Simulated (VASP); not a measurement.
These are LDA (Ceperley-Alder, Perdew-Zunger), VASP's LDA PAW potentials (set 64) (plane waves; VASP 6.6.1) values and carry that method's errors.

VASP input:

**KPOINTS**
```
Automatic mesh
0
Gamma
14 14 14
0 0 0
```

INCAR:
```
SYSTEM = VN
PREC = Accurate
ENCUT = 520
EDIFF = 1E-6
NELM = 100
ALGO = Normal
LREAL = .FALSE.
LASPH = .TRUE.
ISMEAR = 1
SIGMA = 0.1
LMAXMIX = 4
LWAVE = .FALSE.
LCHARG = .FALSE.
IBRION = 2
ISIF = 3
NSW = 60
EDIFFG = -0.01
```

### POSCAR
```
VN
1
    0.0000000000     2.0240090951     2.0240090951
    2.0240090951    -0.0000000000     2.0240090951
    2.0240090951     2.0240090951    -0.0000000000
V N
1 1
Direct
  0.0000000000   0.0000000000   1.0000000000
  0.5000000000   0.5000000000   0.5000000000
```

POTCAR, in this order: V_sv N (LDA.64 set). Program: vasp_std.

What VASP printed:

OSZICAR:
```
       N       E                     dE             d eps       ncg     rms          rms(c)
DAV:   1     0.148328494636E+03    0.14833E+03   -0.10172E+04  2712   0.158E+03
DAV:   2    -0.193716222840E+02   -0.16770E+03   -0.16199E+03  2899   0.426E+02
DAV:   3    -0.266852968487E+02   -0.73137E+01   -0.72333E+01  2955   0.919E+01
DAV:   4    -0.267775491319E+02   -0.92252E-01   -0.92222E-01  3095   0.954E+00
DAV:   5    -0.267785225404E+02   -0.97341E-03   -0.97340E-03  2945   0.934E-01    0.335E+01
DAV:   6    -0.226346912675E+02    0.41438E+01   -0.31399E+01  3363   0.746E+01    0.965E+00
DAV:   7    -0.216747616954E+02    0.95993E+00   -0.75991E+00  3219   0.365E+01    0.110E+01
DAV:   8    -0.215642597603E+02    0.11050E+00   -0.92277E-01  2940   0.146E+01    0.208E+00
DAV:   9    -0.215202190011E+02    0.44041E-01   -0.11609E-01  3297   0.529E+00    0.319E-01
DAV:  10    -0.215198639503E+02    0.35505E-03   -0.60882E-03  2854   0.942E-01    0.273E-01
DAV:  11    -0.215196708935E+02    0.19306E-03   -0.51109E-04  2799   0.329E-01    0.419E-02
DAV:  12    -0.215196752012E+02   -0.43077E-05   -0.31485E-05  2779   0.607E-02    0.498E-02
DAV:  13    -0.215196709752E+02    0.42261E-05   -0.14934E-05  2769   0.489E-02    0.292E-03
DAV:  14    -0.215196709688E+02    0.63815E-08   -0.18929E-07  1357   0.513E-03
   1 F= -.21519671E+02 E0= -.21519664E+02  d E =-.215197E+02
       N       E                     dE             d eps       ncg     rms          rms(c)
DAV:   1    -0.215202408376E+02   -0.56986E-03   -0.13373E-02  2709   0.189E+00    0.318E-01
DAV:   2    -0.215198291801E+02    0.41166E-03   -0.27844E-03  2714   0.860E-01    0.961E-02
DAV:   3    -0.215196750902E+02    0.15409E-03   -0.50731E-04  3247   0.283E-01    0.458E-02
DAV:   4    -0.215196572674E+02    0.17823E-04   -0.78311E-05  2859   0.125E-01    0.183E-02
DAV:   5    -0.215196563193E+02    0.94812E-06   -0.49217E-06  2699   0.275E-02
   2 F= -.21519656E+02 E0= -.21519650E+02  d E =0.146495E-04
       N       E                     dE             d eps       ncg     rms          rms(c)
DAV:   1    -0.215199428865E+02   -0.28562E-03   -0.61169E-03  2709   0.127E+00    0.213E-01
DAV:   2    -0.215197576763E+02    0.18521E-03   -0.12754E-03  2714   0.582E-01    0.655E-02
DAV:   3    -0.215196859891E+02    0.71687E-04   -0.23274E-04  3242   0.192E-01    0.306E-02
DAV:   4    -0.215196779321E+02    0.80570E-05   -0.35442E-05  2859   0.832E-02    0.123E-02
DAV:   5    -0.215196775040E+02    0.42811E-06   -0.22967E-06  2519   0.185E-02
   3 F= -.21519678E+02 E0= -.21519671E+02  d E =-.653518E-05
```

OUTCAR:
```
------------------------ aborting loop because EDIFF is reached ----------------------------------------
  FORCE on cell =-STRESS in cart. coord.  units (eV):
  Direction    XX          YY          ZZ          XY          YZ          ZX
  --------------------------------------------------------------------------------------
  Total        0.0014077      0.0014077      0.0014077     -0.0000000     -0.0000000      0.0000000
  in kB        0.1360778      0.1360778      0.1360778     -0.0000000     -0.0000000      0.0000000
  external PRESSURE =       0.1360778 kB  Pullay stress =       0.0000000 kB
  volume of cell :       16.57
      direct lattice vectors                 reciprocal lattice vectors
     0.000000000  2.023645968  2.023645968    -0.247078791  0.247078791  0.247078791
     2.023645968  0.000000000  2.023645968     0.247078791 -0.247078791  0.247078791
     2.023645968  2.023645968  0.000000000     0.247078791  0.247078791 -0.247078791
  FREE ENERGIE OF THE ION-ELECTRON SYSTEM (eV)
  ---------------------------------------------------
  free  energy   TOTEN  =       -21.5196775040 eV

  energy  without entropy=      -21.5196591892  energy(sigma->0) =      -21.51967140

 reached required accuracy - stopping structural energy minimisation
```
(Selected blocks of OUTCAR.)

### CONTCAR
```
VN
   1.00000000000000
     0.0000000000000000    2.0236459679083878    2.0236459679083878
     2.0236459679083878    0.0000000000000000    2.0236459679083878
     2.0236459679083878    2.0236459679083878    0.0000000000000000
  V               N
     1     1
Direct
     0.0000000000000000    0.0000000000000000    0.0000000000000000
     0.5000000000000000    0.5000000000000000    0.5000000000000000
```

### OUTCAR
```
 val. band max:       12.5824132060   @ k =   0.2857   0.2143   0.0714

 cond. band min:      12.6139205711   @ k =   0.2857   0.1429   0.0000


 Fermi energy:        12.5868220208

 k-point     1 :       0.0000    0.0000    0.0000
  band No.  band energies     occupation
      1     -52.0848      2.00000
      2     -26.1016      2.00000
      3     -26.1016      2.00000
      4     -26.1016      2.00000
      5      -5.5819      2.00000
      6      10.2584      2.00000
      7      10.2584      2.00000
      8      10.2584      2.00000
      9      10.8880      2.00000
     10      10.8880      2.00000
     11      10.8880      2.00000
     12      12.0149      2.00000
     13      12.0149      2.00000

 k-point     2 :       0.0714    0.0000    0.0000
  band No.  band energies     occupation
      1     -52.0799      2.00000
      2     -26.1339      2.00000
      3     -26.1045      2.00000
      4     -26.1045      2.00000
      5      -5.4663      2.00000
      6       9.4734      2.00000
      7       9.6128      2.00000
      8       9.6128      2.00000
      9      11.0670      2.00000
     10      11.0670      2.00000
     11      11.3888      2.00000
     12      12.6540      0.10085
     13      12.6540      0.10085

 k-point     3 :       0.1429    0.0000    0.0000
  band No.  band energies     occupation
      1     -52.0661      2.00000
      2     -26.2237      2.00000
      3     -26.1124      2.00000
      4     -26.1124      2.00000
      5      -5.1323      2.00000
      6       8.2323      2.00000
      7       8.6554      2.00000
      8       8.6554      2.00000
      9      11.3608      2.00000
     10      11.3608      2.00000
     11      11.9060      2.00000
     12      13.8135     -0.00000
     13      13.8135     -0.00000

 k-point     4 :       0.2143    0.0000    0.0000
  band No.  band energies     occupation
      1     -52.0461      2.00000
      2     -26.3513      2.00000
      3     -26.1239      2.00000
...
```

The compound is VN in the rock salt structure, which distorts at low temperature. This run relaxes it. Symmetry was kept, so distortions that lower it aren't found. The start is the result of an earlier pass. The run is not spin-polarised, so no magnetic state was tried. VASP warned that the highest band is occupied, so more bands are needed.
